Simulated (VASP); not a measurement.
```
AlB2
1.0
    1.53510    -2.65887     0.00000
    1.53510     2.65887     0.00000
    0.00000     0.00000     3.32520
Al B
1 2
Direct
  0.00000   0.00000   0.00000
  0.33333   0.66667   0.50000
  0.66667   0.33333   0.50000
```

Calculation: PBE GGA, VASP's PBE PAW potentials (set 64) (plane waves; VASP 6.6.1). Numerical set-up: 520 eV cut-off, 10×10×8 Γ-centred mesh, first-order Methfessel-Paxton smearing of 0.10 eV, potentials Al B.

Task: Give the stress tensor in GPa (positive for a compressed cell).

Result: 
```
-13.42    0.00    0.00
  0.00  -13.42    0.00
  0.00    0.00   -3.04
```
The pressure is its mean diagonal, -9.96 GPa.

The compound is AlB2 in the AlB2 type structure. The cell was not relaxed at this level. The electron count is odd and the run is not spin-polarised, which forces a metal.
